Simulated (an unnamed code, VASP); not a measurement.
# NbTe2 in two plane-wave programs, part 2 of 2

Aim: how closely do two programs agree when they are given the same cell, functional and k mesh? The cell is taken from a series of runs on this material, whose earlier steps may have relaxed, scaled, displaced or heated it; both programs get it as it stands.

VASP 6.6.1 and the unnamed code.

So far: Set-up; VASP: zone-centre phonons, PBE.

### Step 3. The unnamed code: zone-centre phonons, PBE

Level of this step: the unnamed code beside VASP: Kohn-Sham DFT, plane waves, PBE (unnamed code).

The unnamed code runs on its default PAW (the set named soft_2) files.

The same cell, functional, mesh and smearing now go to the unnamed code, which takes its cutoff from its data sets.

Input file input.yaml:

```yaml
crystal:
  lattice:
    - [3.6941741295, 0.0, 0.0]
    - [-1.8470870647, 3.1992486421, 0.0]
    - [0.0, 0.0, 31.0]
  atoms:
    - { symbol: Nb, position: [0.3333333333, 0.6666666667, 0.3225806452] }
    - { symbol: Te, position: [0.6666666667, 0.3333333333, 0.3819730431] }
    - { symbol: Te, position: [0.6666666667, 0.3333333333, 0.2631882473] }
  periodic: [true, true, false]
kpoints:
  mp_grid: { grid: [18, 18, 1] }
hamiltonian:
  xc: pbe
scf:
  occupations: { method: methfessel_paxton, width: 0.15 }
output:
  eigenvalues: true
phonons:
  method: dfpt
```

Run with:

```sh
dft run input.yaml --threads 8 --pin off --max-ram 14336MiB --backend cpu --events-out ev --progress --plain --runs-dir out
```

Numbers of over 12 decimals in the logs are rounded to 6 here.

The log of the run:

```text
Warning: crystal.symmetry: narrowed to the stabiliser of the run's FFT grids — unitary ops 12 → 6. A phonons.method: dfpt run fills in the rows of the dynamical matrix that it does not solve by its symmetry operations, which is exact only for operations that map its FFT grids onto themselves: filled in by any other, the frequencies could depend on the order in which like atoms are typed, or, by more than the grids' own error, on where the crystal sits among the grids' points. Excluded: 6 operations. The run can therefore solve more perturbations, solve them on more k-points, or both, and cost more. [rest of the remark cut]
Engine: dft, aarch64-unknown-linux-gnu
Pseudopotentials: kind: paw
Pseudopotential: Nb, paw, valence charge 13, recommended cutoff 420 eV (normal), Nb.paw
Pseudopotential: Te, paw, valence charge 16, recommended cutoff 420 eV (normal), Te.paw
Functional definition: PBE
  parameter kappa = 0.804
  parameter beta = 0.066725
  exchange = pbe_x(kappa = kappa, mu = beta*pi^2/3)
  correlation = pbe_c(beta = beta)
Crystal: 3 atoms, lattice volume = 366.376 Å³
Basis set: ecut = 420 eV, 7195 PW (Γ), exchange–correlation on 50×50×432 points (8 copies of the dense FFT grid, shifted against one another)
Bands: 27, of which v1, the nominal top of the filled ones, is band 23 counted from 1 (22 counted from 0)
Symmetry: 12 space group operations
k-points: 91 of 324 (irreducible under 2 space group operations, time reversal used)
Non-local potential: Nb, projectors of the file, l = 0: 3, l = 1: 2, l = 2: 2, l = 3: 1
Non-local potential: Te, projectors of the file, l = 0: 2, l = 1: 2, l = 2: 2, l = 3: 2
PAW form: soft (Blöchl's): semilocal exchange-correlation on the pseudo side does not see the compensation charge
PAW one-centre angular grid: Nb, 590 points (default); XC on 64 Gauss nodes
PAW one-centre angular grid: Te, 590 points (default); XC on 64 Gauss nodes
Initial density: superposition of atomic densities (neutral atoms: chi_scale 0, normalization atom), corrected by the library's trained network
Initial wavefunctions: pseudopotential atomic-orbital guess
Functional: x = pbe(κ = 0.804, μ = 0.219515), c = pbe(β = 0.066725)
SCF iter   1: F=—  HF=-18513.478120 eV  |F-HF|=—  |Δ(HF+E_count)|=         —  Δρ=2.61e-3  dr2=9.54e-2  ethr=1.77e-3  ⟨swp⟩=13.0  Hψ=16857  notcnv=0
preconditioner: auto → LDOS  [metal: Δε(μ)=0.034 eV  Ē_g=6.634 eV  σ=0.150 eV  W_gap=0.19  n_scr=18 (ndim 8)  ℏωp=8.0 eV  f_vac=0.751  D(μ)=3.91/eV (n_scr^D=12)  β→1.0]
SCF iter   2: F=—  HF=-18513.475947 eV  |F-HF|=—  |Δ(HF+E_count)|=   2.17e-3  S|Δr|=    0.00e0  Δρ=1.36e-3  dr2=6.08e-3  ethr=2.12e-4  ⟨swp⟩=3.3  Hψ=4868  notcnv=0
SCF iter   3: F=—  HF=-18513.475856 eV  |F-HF|=—  |Δ(HF+E_count)|=   9.14e-5  S|Δr|=    0.00e0  Δρ=5.62e-4  dr2=2.96e-3  ethr=1.35e-5  ⟨swp⟩=3.1  Hψ=4968  notcnv=0
SCF iter   4: F=—  HF=-18513.475519 eV  |F-HF|=—  |Δ(HF+E_count)|=   3.37e-4  S|Δr|=    0.00e0  Δρ=2.00e-4  dr2=2.96e-4  ethr=6.59e-6  ⟨swp⟩=3.1  Hψ=5004  notcnv=0
SCF iter   5: F=—  HF=-18513.475481 eV  |F-HF|=—  |Δ(HF+E_count)|=   3.74e-5  S|Δr|=    0.00e0  Δρ=4.51e-5  dr2=1.87e-5  ethr=6.59e-7  ⟨swp⟩=3.4  Hψ=5063  notcnv=0
SCF iter   6: F=—  HF=-18513.475489 eV  |F-HF|=—  |Δ(HF+E_count)|=   7.72e-6  S|Δr|=    0.00e0  Δρ=1.02e-5  dr2=2.75e-7  ethr=4.15e-8  ⟨swp⟩=3.3  Hψ=4064  notcnv=0
SCF iter   7: F=—  HF=-18513.475572 eV  |F-HF|=—  |Δ(HF+E_count)|=   8.32e-5  S|Δr|=    0.00e0  Δρ=1.72e-6  dr2=7.86e-9  ethr=6.10e-10  ⟨swp⟩=3.8  Hψ=5596  notcnv=0
SCF iter   8: F=—  HF=-18513.475572 eV  |F-HF|=—  |Δ(HF+E_count)|=   8.57e-8  S|Δr|=    0.00e0  Δρ=3.29e-7  dr2=4.31e-10  ethr=1.75e-11  ⟨swp⟩=3.6  Hψ=5739  notcnv=0
SCF iter   9: F=—  HF=-18513.475572 eV  |F-HF|=—  |Δ(HF+E_count)|=   2.36e-9  S|Δr|=    0.00e0  Δρ=7.53e-8  dr2=3.01e-11  ethr=1.00e-12  ⟨swp⟩=3.0  Hψ=5624  notcnv=0
SCF iter  10: F=-18513.475572 eV  HF=-18513.475572 eV  |F-HF|=9.09e-11  |Δ(HF+E_count)|=  2.95e-10  S|Δr|=    0.00e0  Δρ=1.88e-8  dr2=1.07e-12  ethr=1.00e-12  ⟨swp⟩=13.9  Hψ=17051  notcnv=0
SCF 1 converged in 10 iterations: F = -18513.475572 eV  dr2 = 1.07e-12
  greatest PAW one-centre occupation: 0.998 electrons in one spin orbital (limit 2), on the Nb atom at site 0 (counted from 0), in its partial waves of l = 0
DFPT response loops at Γ: preconditioner auto → none (partly filled bands, converged f_vac=0.748); β = 0.50; Broyden in place of MSR1
SCF converged after 10 iterations
Stability not checked: this state was not tested for a lower state beside it, because cold or Methfessel-Paxton smearing, or corrected tetrahedra, fill the levels in a way that the test cannot read (fill_not_monotonic; see scf.lower_state_search)
Free energy (F): -18513.475572 eV
Harris-Foulkes:  -18513.475572 eV  (|F-HF|=9.09e-11)
Internal energy: -18513.471672 eV  (E = F + TS)
E sigma→0 (E₀):  -18513.474597 eV
Entropy (-TS):   -0.003900 eV (-1.300 meV/atom)
Fermi energy:    -5.014292 eV
--- Per-component energies (eV) ---
  E_band       = -1316.238411
  E_kinetic    = 753.703707
  E_local      = -94170.219818  (includes V_loc(G=0)·N_el)
  E_nonlocal   = -500.172896
  E_hartree    = 46944.377692
  E_xc         = -423.309820
  E_vxc        = -420.161286  (∫ρ·V_xc dr)
  E_paw        = -12398.659367  (= ΣΔE_a)
  E_vpaw       = -868.143118  (= ΣTr[D̂ρ^β])
  E_aug_tail   = -0.000344  (compensation charges beyond the density's cutoff)
  E_ewald      = 41280.809175
  E_smearing   = -0.003900  (= −TS)
  E_closure    = 0.000000  (closes the sum)
  Σ components = -18513.475572   (vs F -18513.475572, Δ=0.00e0)
--- Band table (eV; the first three rows and the last of 91) ---
  k-point 0: bands = [... 19 lower, -6.3088, -5.4730, -5.4730, -4.7627, -2.0738, -2.0738, -1.8203, -1.8203]
  k-point 1: bands = [... 19 lower, -6.2791, -5.5360, -5.4706, -4.7717, -2.2076, -2.0324, -2.0181, -1.8904]
  k-point 2: bands = [... 19 lower, -6.1931, -5.7049, -5.5112, -4.8117, -2.4576, -2.4419, -2.0753, -1.8730]
  k-point 90: bands = [... 19 lower, -7.3868, -7.1965, -6.1325, -4.8737, -3.0388, -2.6796, -2.3687, -1.0723]
--- Phonons (Γ-DFPT): 6 representative perturbations + reference, on 91 of 324 k-points (Σ response iterations 32) ---
  ASR residual: 1.032e-4 → 0.000e0 eV/Å²; symmetrization residual: 4.893e-5 eV/Å²
  The last average, over the group as it would stand without the narrowing to the FFT grids, took up to 1.205e-5 eV/Å² of the zone centre's force constants
  ASR residual per site (eV/Å²): 1.03e-4 4.27e-5 1.81e-5
  Γ frequencies (cm⁻¹): 0.00 0.00 0.00 90.56 90.56 155.55 199.74 199.74 241.25
  non-analytic LO–TO correction: not included (Born effective charges unavailable; polar crystals: no LO–TO splitting at Γ)
```

Run time: 98 s. Hardware: 8 threads of Arm Neoverse V2, shared host; peak memory 3.1 GiB.

### Step 4. Differences

Known differences besides the potentials themselves: the unnamed code cuts the interaction across the vacuum, VASP repeats the sheet without a dipole correction; the data sets hold 45 valence electrons in the unnamed code (on its default PAW (the set named soft_2) files) and 25 in VASP; the cutoff is 420 eV in the unnamed code and 500 eV in VASP. Total energies have different zeros and are not compared.

Both answers:

| quantity | unnamed code | VASP | difference |
| --- | --- | --- | --- |
| optical mode 1 to 2 (cm⁻¹) | 90.6 | 90.3 | +0.24 % |
| optical mode 3 (cm⁻¹) | 155.6 | 155.7 | -0.11 % |
| optical mode 4 to 5 (cm⁻¹) | 199.7 | 199.4 | +0.17 % |
| optical mode 6 (cm⁻¹) | 241.2 | 240.7 | +0.21 % |

Modes are paired by rising frequency, not by their patterns, so a pair may set unlike modes beside each other; they are those without the splitting of longitudinal modes. Where the cell holds vacuum, a pressure given here is an average over it and none of the material.

### Step 5. What came out

| Item | Value |
| --- | --- |
| r.m.s. difference of the optical zone-centre modes, each program's sorted by frequency (zone-centre phonons, PBE) | 0.32 cm⁻¹ |

In words: The r.m.s. difference of the optical zone-centre modes, each program's sorted by frequency is 0.32 cm⁻¹ (zone-centre phonons, PBE). The data sets hold unlike numbers of valence electrons (45 in the unnamed code and 25 in VASP), so part of the differences may come from the potentials. How closely two codes agree says nothing of how well the functional describes the real material.

[Lines on the potential files, build, host, timing and source positions are cut from VASP's logs without a mark.]

[Logs are printed without paths, hosts, clocks, repeated set-up lines and the standing remarks that a program may print on its own settings, such as how far it seeks lower states.]

[Hosts, paths, dates, database ids (printed as entryN), source tags and the programs' standing remarks are cut or masked in the printed files.]

[VASP runs that did not converge can be left out without a line of their own.]
